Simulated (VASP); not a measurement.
Computed with PBE GGA, VASP's PBE PAW potentials (set 64) (plane waves; VASP 6.6.1).

VASP input:

### INCAR
```
# general
SYSTEM   = Br
PREC     = Accurate
ENCUT    = 300
LREAL    = .False.
LASPH    = .True.

# electronic loop
EDIFF    = 1E-8
NELM     = 100
ALGO     = Normal
LMAXMIX  = 4

# smearing
ISMEAR   = -1
SIGMA    = 0.02

# functional
GGA      = PE

# ions
IBRION   = 8
NSW      = 1
ISIF     = 2

# output
LWAVE    = .False.
LCHARG   = .False.

# other
LEPSILON = .True.
```

**KPOINTS**
```
K-points
0
Gamma
 3 3 2
0 0 0
```

POSCAR:
```
Br
4.0443570
  0.5575689782  -0.8301304756   0.0000000000
  0.5575689782   0.8301304756   0.0000000000
  0.0000000000   0.0000000000   2.1705363795
Br
4
Direct
  0.8610000000   0.8610000000   0.8890000000
  0.6390000000   0.6390000000   0.3890000000
  0.3610000000   0.3610000000   0.6110000000
  0.1390000000   0.1390000000   0.1110000000
```

POTCAR, in this order: Br (PBE.64 set). Program: vasp_std.

Output of the run:

**OUTCAR**
```
 ion  position               nearest neighbor table
   1  0.861  0.861  0.889-   4 2.32
   2  0.639  0.639  0.389-   3 2.32
   3  0.361  0.361  0.611-   2 2.32
   4  0.139  0.139  0.111-   1 2.32
  LATTYP: Found a base centered orthorhombic cell.
 ALAT       =     4.5100160000
 B/A-ratio  =     1.4888390640
 C/A-ratio  =     1.9464285714
 Subroutine PRICEL returns:
 Original cell was already a primitive cell.
 Subroutine GETGRP returns: Found  8 space group operations
The static configuration has the point symmetry C_2h.
 The point group associated with its full space group is D_2h.
The dynamic configuration has the point symmetry C_2h.
 Subroutine INISYM returns: Found  8 space group operations
 Subroutine IBZKPT returns following result:
 Found      8 irreducible k-points:

 Following reciprocal coordinates:
            Coordinates               Weight
  0.000000  0.000000  0.000000      1.000000
  0.333333  0.000000  0.000000      4.000000
  0.333333  0.333333  0.000000      2.000000
 -0.333333  0.333333  0.000000      2.000000
  0.000000  0.000000  0.500000      1.000000
  0.333333  0.000000  0.500000      4.000000
  0.333333  0.333333  0.500000      2.000000
 -0.333333  0.333333  0.500000      2.000000
 Subroutine IBZKPT_HF returns following result:
   k-points           NKPTS =      8   k-points in BZ     NKDIM =      8   number of bands    NBANDS=     18
   number of dos      NEDOS =    301   number of ions     NIONS =      4
   total plane-waves  NPLWV =  28800
   dimension x,y,z NGX =    24 NGY =   24 NGZ =   50
   dimension x,y,z NGXF=    48 NGYF=   48 NGZF=  100
   ions per type =               4
   PREC   = accura    normal or accurate (medium, high low for compatibility)
   ISTART =      0    job   : 0-new  1-cont  2-samecut
   ICHARG =      2    charge: 1-file 2-atom 10-const
   ISPIN  =      1    spin polarized calculation?
   LNONCOLLINEAR =      F non collinear calculations
   LSORBIT =      F    spin-orbit coupling
   INIWAV =      1    electr: 0-lowe 1-rand  2-diag
   ENCUT  =  300.0 eV  22.05 Ry    4.70 a.u.   5.71  5.71 12.40*2*pi/ulx,y,z
   NELM   =    100;   NELMIN=  2; NELMDL= -5     # of ELM steps
   EDIFF  = 0.1E-07   stopping-criterion for ELM
   LREAL  =      F    real-space projection
   NLSPLINE    = F    spline interpolate recip. space projectors
   LMAXMIX     =    4 max onsite mixed and CHGCAR
   VOSKOWN=      0    Vosko Wilk Nusair interpolation
   EDIFFG = 0.1E-06   stopping-criterion for IOM
   NSW    =      1    number of steps for IOM
   NBLOCK =      1;   KBLOCK =      1    inner block; outer block
   IBRION =      8    ionic relax: 0-MD 1-quasi-New 2-CG
   NFREE  =      0    steps in history (QN), initial steepest desc. (CG)
   ISIF   =      2    stress and relaxation
   ISYM   =      2    0-nonsym 1-usesym 2-fastsym
   TEIN   =    0.0    initial temperature
   TEBEG  =    0.0;   TEEND  =   0.0 temperature during run
   SMASS  =  -3.00    Nose mass-parameter (am)
   PSTRESS=    0.0 pullay stress
   NELECT =      28.0000    total number of electrons
   EFERMI =   0.00;   METHOD = LEGACY
   ISMEAR =    -1;   SIGMA  =   0.02  broadening in eV -4-tet -1-fermi 0-gaus
   IALGO  =     38    algorithm
   LDIAG  =      T    sub-space diagonalisation (order eigenvalues)
   IMIX   =      4    mixing-type and parameters
     AMIX     =   0.40;   BMIX     =  1.00
     AMIX_MAG =   1.60;   BMIX_MAG =  1.00
     AMIN     =   0.10
   GGA     = PE    functional components
   VOSKOWN =     0    Vosko Wilk Nusair interpolation
   LHFCALC =     F    Hartree Fock is set to
   LHFONE  =     F    Hartree Fock one center treatment
   AEXX    =    0.0000 exact exchange contribution
...
```

**OSZICAR**
```
...
  Direction:   2
       N       E                     dE             d eps       ncg     rms          rms(c)
RMM:   1    -0.720882039752E+00   -0.72088E+00   -0.16432E+00   508   0.365E+00
RMM:   2    -0.748628099206E+00   -0.27746E-01   -0.13986E-02   463   0.504E-01    0.187E+00
RMM:   3    -0.671220874823E+00    0.77407E-01   -0.12706E-01   394   0.161E+00    0.924E-01
RMM:   4    -0.693547107679E+00   -0.22326E-01   -0.11287E-01   420   0.149E+00    0.238E-01
RMM:   5    -0.720346020729E+00   -0.26799E-01   -0.30787E-03   462   0.337E-01    0.498E-02
RMM:   6    -0.721274542261E+00   -0.92852E-03   -0.10511E-04   472   0.548E-02    0.213E-02
RMM:   7    -0.723599113457E+00   -0.23246E-02   -0.43407E-05   465   0.368E-02    0.502E-03
RMM:   8    -0.723388982001E+00    0.21013E-03   -0.17374E-06   473   0.451E-03    0.218E-03
RMM:   9    -0.723416546053E+00   -0.27564E-04   -0.71782E-07   459   0.360E-03    0.546E-04
RMM:  10    -0.723398853613E+00    0.17692E-04   -0.18311E-07   473   0.874E-04    0.125E-04
RMM:  11    -0.723410740914E+00   -0.11887E-04    0.14187E-07   455   0.560E-04    0.528E-05
RMM:  12    -0.723410359667E+00    0.38125E-06   -0.72731E-07   286   0.319E-04    0.200E-05
RMM:  13    -0.723409567456E+00    0.79221E-06    0.55005E-08   268   0.322E-04    0.314E-06
 Linear response to external field, progress :
  Direction:   3
       N       E                     dE             d eps       ncg     rms          rms(c)
RMM:   1    -0.256671010895E+01   -0.25667E+01   -0.15359E+01   573   0.644E+00
RMM:   2    -0.287318168093E+01   -0.30647E+00   -0.68439E-02   478   0.137E+00    0.592E+00
RMM:   3    -0.263898097956E+01    0.23420E+00   -0.35422E-01   473   0.278E+00    0.336E+00
RMM:   4    -0.270702441776E+01   -0.68043E-01   -0.12330E-01   469   0.180E+00    0.860E-01
RMM:   5    -0.274336735313E+01   -0.36343E-01   -0.51674E-03   476   0.432E-01    0.121E-01
RMM:   6    -0.275094095289E+01   -0.75736E-02   -0.63787E-04   476   0.145E-01    0.323E-02
RMM:   7    -0.275493952702E+01   -0.39986E-02   -0.44165E-05   476   0.488E-02    0.137E-02
RMM:   8    -0.275622074970E+01   -0.12812E-02   -0.79536E-06   464   0.191E-02    0.287E-03
RMM:   9    -0.275653331135E+01   -0.31256E-03   -0.11146E-06   481   0.572E-03    0.114E-03
RMM:  10    -0.275658811313E+01   -0.54802E-04   -0.24829E-06   487   0.157E-03    0.361E-04
RMM:  11    -0.275659199739E+01   -0.38843E-05   -0.61460E-06   482   0.697E-04    0.117E-04
RMM:  12    -0.275659600939E+01   -0.40120E-05   -0.23830E-06   431   0.447E-04    0.259E-05
RMM:  13    -0.275659504929E+01    0.96010E-06    0.66895E-07   286   0.334E-04    0.124E-05
RMM:  14    -0.275659469590E+01    0.35339E-06   -0.26862E-07   235   0.323E-04    0.173E-06
 Linear response DOF=           3
 Linear response progress:
  Degree of freedom:   1/  3
       N       E                     dE             d eps       ncg     rms          rms(c)
RMM:   1    -0.138516161109E+00   -0.13852E+00    0.41277E-02   602   0.203E+00
RMM:   2    -0.136261409673E+00    0.22548E-02   -0.35912E-03   449   0.315E-01    0.172E-01
RMM:   3    -0.136167193227E+00    0.94216E-04   -0.10039E-03   479   0.689E-02    0.105E-01
RMM:   4    -0.136187328937E+00   -0.20136E-04   -0.97624E-04   480   0.509E-02    0.271E-02
RMM:   5    -0.136117785657E+00    0.69543E-04   -0.81790E-05   481   0.144E-02    0.453E-03
RMM:   6    -0.136097406943E+00    0.20379E-04    0.71196E-05   487   0.465E-03    0.220E-03
RMM:   7    -0.136103517829E+00   -0.61109E-05    0.16971E-05   480   0.237E-03    0.725E-04
RMM:   8    -0.136105088625E+00   -0.15708E-05   -0.18566E-06   480   0.816E-04    0.193E-04
RMM:   9    -0.136105217804E+00   -0.12918E-06   -0.24740E-06   471   0.532E-04    0.904E-05
RMM:  10    -0.136104765237E+00    0.45257E-06    0.13889E-06   494   0.209E-04    0.198E-05
RMM:  11    -0.136104894777E+00   -0.12954E-06    0.67607E-07   499   0.152E-04    0.673E-06
RMM:  12    -0.136104924172E+00   -0.29395E-07    0.69411E-07   513   0.136E-04    0.217E-06
RMM:  13    -0.136104905137E+00    0.19035E-07    0.84157E-07   503   0.128E-04    0.912E-07
RMM:  14    -0.136104904009E+00    0.11278E-08    0.67353E-07   413   0.125E-04    0.564E-07
RMM:  15    -0.136104906989E+00   -0.29797E-08    0.65201E-07   308   0.124E-04    0.205E-07
RMM:  16    -0.136104906154E+00    0.83478E-09    0.68865E-07   289   0.124E-04    0.893E-08
 Linear response progress:
  Degree of freedom:   2/  3
       N       E                     dE             d eps       ncg     rms          rms(c)
RMM:   1    -0.138962909297E+00   -0.13896E+00    0.42158E-02   674   0.201E+00
RMM:   2    -0.136953209874E+00    0.20097E-02   -0.31462E-03   553   0.290E-01    0.929E-02
RMM:   3    -0.136725776708E+00    0.22743E-03   -0.18449E-04   547   0.649E-02    0.531E-02
RMM:   4    -0.136684197842E+00    0.41579E-04   -0.78972E-05   552   0.543E-02    0.798E-03
RMM:   5    -0.136754400654E+00   -0.70203E-04    0.16318E-07   592   0.929E-03    0.314E-03
RMM:   6    -0.136789457407E+00   -0.35057E-04   -0.10665E-06   540   0.390E-03    0.686E-04
RMM:   7    -0.136787373511E+00    0.20839E-05   -0.40767E-07   576   0.952E-04    0.301E-04
RMM:   8    -0.136786888187E+00    0.48532E-06   -0.20019E-07   568   0.602E-04    0.842E-05
RMM:   9    -0.136787048641E+00   -0.16045E-06   -0.21067E-08   578   0.220E-04    0.258E-05
RMM:  10    -0.136786889554E+00    0.15909E-06   -0.95881E-08   572   0.161E-04    0.102E-05
RMM:  11    -0.136787010051E+00   -0.12050E-06   -0.25354E-07   607   0.118E-04    0.228E-06
RMM:  12    -0.136786999746E+00    0.10304E-07   -0.21642E-07   593   0.105E-04    0.130E-06
RMM:  13    -0.136787001028E+00   -0.12811E-08   -0.20168E-07   527   0.103E-04    0.472E-07
RMM:  14    -0.136786999287E+00    0.17405E-08   -0.23145E-07   342   0.101E-04    0.238E-07
RMM:  15    -0.136786998555E+00    0.73149E-09   -0.23106E-07   331   0.101E-04    0.950E-08
 Linear response progress:
  Degree of freedom:   3/  3
       N       E                     dE             d eps       ncg     rms          rms(c)
RMM:   1    -0.160435003982E+00   -0.16044E+00    0.35113E-02   589   0.204E+00
RMM:   2    -0.156761201040E+00    0.36738E-02   -0.39837E-03   445   0.370E-01    0.258E-01
RMM:   3    -0.156669499836E+00    0.91701E-04    0.24667E-04   477   0.808E-02    0.158E-01
RMM:   4    -0.156770249025E+00   -0.10075E-03    0.58212E-04   477   0.679E-02    0.274E-02
RMM:   5    -0.156791129653E+00   -0.20881E-04    0.40820E-05   480   0.145E-02    0.621E-03
RMM:   6    -0.156775999767E+00    0.15130E-04   -0.89342E-05   481   0.752E-03    0.249E-03
RMM:   7    -0.156776447029E+00   -0.44726E-06   -0.25280E-05   478   0.312E-03    0.101E-03
RMM:   8    -0.156778944653E+00   -0.24976E-05    0.12189E-07   460   0.151E-03    0.267E-04
RMM:   9    -0.156780210770E+00   -0.12661E-05    0.65230E-06   481   0.599E-04    0.882E-05
RMM:  10    -0.156780192481E+00    0.18289E-07    0.54048E-06   472   0.261E-04    0.270E-05
RMM:  11    -0.156780255921E+00   -0.63440E-07    0.59007E-06   503   0.171E-04    0.820E-06
RMM:  12    -0.156780323867E+00   -0.67946E-07    0.55703E-06   494   0.141E-04    0.395E-06
RMM:  13    -0.156780328605E+00   -0.47379E-08    0.53836E-06   507   0.131E-04    0.126E-06
RMM:  14    -0.156780328235E+00    0.37006E-09    0.53376E-06   443   0.128E-04    0.493E-07
RMM:  15    -0.156780332436E+00   -0.42005E-08    0.53567E-06   318   0.127E-04    0.207E-07
RMM:  16    -0.156780330563E+00    0.18729E-08    0.53221E-06   291   0.127E-04    0.778E-08
 Linear response finished
```

### OUTCAR
```
------------------------ aborting loop because EDIFF is reached ----------------------------------------

 HEAD OF MICROSCOPIC STATIC DIELECTRIC TENSOR (INDEPENDENT PARTICLE, excluding Hartree and local field effects)
 ------------------------------------------------------
           5.726880     0.000000     0.000000
           0.000000     3.038824     0.000000
          -0.000000     0.000000     8.829862
 ------------------------------------------------------

 MACROSCOPIC STATIC DIELECTRIC TENSOR (including local field effects in DFT)
 ------------------------------------------------------
           4.512117     0.000000    -0.000000
           0.000000     2.755377     0.000000
          -0.000000     0.000000     7.987490
 ------------------------------------------------------

 PIEZOELECTRIC TENSOR (including local field effects)  for field in x, y, z        (e  Angst)
          XX          YY          ZZ          XY          YZ          ZX
  --------------------------------------------------------------------------------
  x     0.00000     0.00000     0.00000     0.00000     0.00000     0.00000
  y     0.00000     0.00000     0.00000     0.00000     0.00000     0.00000
  z     0.00000     0.00000     0.00000     0.00000     0.00000     0.00000

 PIEZOELECTRIC TENSOR (including local field effects)  for field in x, y, z        (C/m^2)
          XX          YY          ZZ          XY          YZ          ZX
  --------------------------------------------------------------------------------
  x     0.00000     0.00000     0.00000     0.00000     0.00000     0.00000
  y     0.00000     0.00000     0.00000     0.00000     0.00000     0.00000
  z     0.00000     0.00000     0.00000     0.00000     0.00000     0.00000

 BORN EFFECTIVE CHARGES (including local field effects) (in |e|, cummulative output)
 ---------------------------------------------------------------------------------
 ion    1
    1     0.00000     0.00000     0.65034
    2     0.00000     0.00000     0.00000
    3     1.10834     0.00000     0.00000
 ion    2
    1     0.00000     0.00000    -0.65034
    2     0.00000     0.00000     0.00000
    3    -1.10834     0.00000     0.00000
 ion    3
    1     0.00000     0.00000    -0.65034
    2     0.00000     0.00000     0.00000
    3    -1.10834     0.00000     0.00000
 ion    4
    1     0.00000     0.00000     0.65034
    2     0.00000     0.00000     0.00000
    3     1.10834     0.00000     0.00000

   1 f  =    8.835898 THz    55.517584 2PiTHz  294.733828 cm-1    36.542321 meV
             X         Y         Z           dx          dy          dz
      3.883124  0.000000  7.804019     0.260224   -0.000000    0.426947
      2.881900  0.000000  3.414807     0.260224    0.000000   -0.426947
      1.628116  0.000000  5.363617    -0.260224   -0.000000    0.426947
      0.626892  0.000000  0.974405    -0.260224    0.000000   -0.426947

   2 f  =    8.382098 THz    52.666272 2PiTHz  279.596679 cm-1    34.665554 meV
             X         Y         Z           dx          dy          dz
      3.883124  0.000000  7.804019    -0.272110    0.000000   -0.419471
      2.881900  0.000000  3.414807     0.272110    0.000000   -0.419471
      1.628116  0.000000  5.363617    -0.272110   -0.000000    0.419471
      0.626892  0.000000  0.974405     0.272110   -0.000000    0.419471

   3 f  =    2.603400 THz    16.357642 2PiTHz   86.840062 cm-1    10.766791 meV
             X         Y         Z           dx          dy          dz
      3.883124  0.000000  7.804019    -0.426947   -0.000000    0.260224
      2.881900  0.000000  3.414807    -0.426947   -0.000000   -0.260224
      1.628116  0.000000  5.363617     0.426947   -0.000000    0.260224
      0.626892  0.000000  0.974405     0.426947    0.000000   -0.260224

   4 f  =    2.157848 THz    13.558159 2PiTHz   71.978060 cm-1     8.924138 meV
             X         Y         Z           dx          dy          dz
      3.883124  0.000000  7.804019    -0.419471   -0.000000    0.272110
      2.881900  0.000000  3.414807     0.419471   -0.000000    0.272110
      1.628116  0.000000  5.363617    -0.419471    0.000000   -0.272110
      0.626892  0.000000  0.974405     0.419471    0.000000   -0.272110

   5 f  =    1.950668 THz    12.256407 2PiTHz   65.067272 cm-1     8.067310 meV
             X         Y         Z           dx          dy          dz
      3.883124  0.000000  7.804019     0.000000   -0.500000    0.000000
      2.881900  0.000000  3.414807    -0.000000   -0.500000   -0.000000
      1.628116  0.000000  5.363617     0.000000    0.500000    0.000000
      0.626892  0.000000  0.974405    -0.000000    0.500000    0.000000

   6 f  =    1.617957 THz    10.165922 2PiTHz   53.969227 cm-1     6.691328 meV
             X         Y         Z           dx          dy          dz
      3.883124  0.000000  7.804019     0.002954   -0.000000   -0.499991
      2.881900  0.000000  3.414807     0.002954   -0.000000    0.499991
      1.628116  0.000000  5.363617     0.002954    0.000000    0.499991
      0.626892  0.000000  0.974405     0.002954   -0.000000   -0.499991

   7 f  =    1.189849 THz     7.476039 2PiTHz   39.689077 cm-1     4.920816 meV
             X         Y         Z           dx          dy          dz
      3.883124  0.000000  7.804019     0.000000   -0.500000    0.000000
      2.881900  0.000000  3.414807    -0.000000    0.500000   -0.000000
      1.628116  0.000000  5.363617    -0.000000    0.500000   -0.000000
      0.626892  0.000000  0.974405     0.000000   -0.500000   -0.000000

   8 f  =    1.113644 THz     6.997232 2PiTHz   37.147167 cm-1     4.605660 meV
             X         Y         Z           dx          dy          dz
      3.883124  0.000000  7.804019     0.000000    0.500000   -0.000000
      2.881900  0.000000  3.414807     0.000000   -0.500000   -0.000000
      1.628116  0.000000  5.363617    -0.000000    0.500000   -0.000000
      0.626892  0.000000  0.974405     0.000000   -0.500000   -0.000000

   9 f  =    0.005297 THz     0.033283 2PiTHz    0.176695 cm-1     0.021907 meV
             X         Y         Z           dx          dy          dz
      3.883124  0.000000  7.804019    -0.002479   -0.000000   -0.499994
      2.881900  0.000000  3.414807     0.002479   -0.000000   -0.499994
      1.628116  0.000000  5.363617     0.002479   -0.000000   -0.499994
...
```
(Selected blocks of OUTCAR.)

The dielectric response may not be converged in the k-mesh; for small gaps it tends to come out too large. Tensors are in the Cartesian frame of the cell as typed.

The structure is a typed Br crystal (Cmce). Neither the cell nor the atoms were relaxed at this level: forces reach 0.54 eV/Å, so the frequencies are not those of an equilibrium structure. One optical mode, past the end of the list shown, is imaginary (36i cm-1). The k-mesh is coarse (spacing up to 0.56 per Å, 2π included), so the numbers may not be converged in it. The run is one of a series of settings (EDIFF = 1E-8, IBRION = 8, LEPSILON = .TRUE., NSW = 1 against the base run), some of them coarse on purpose.
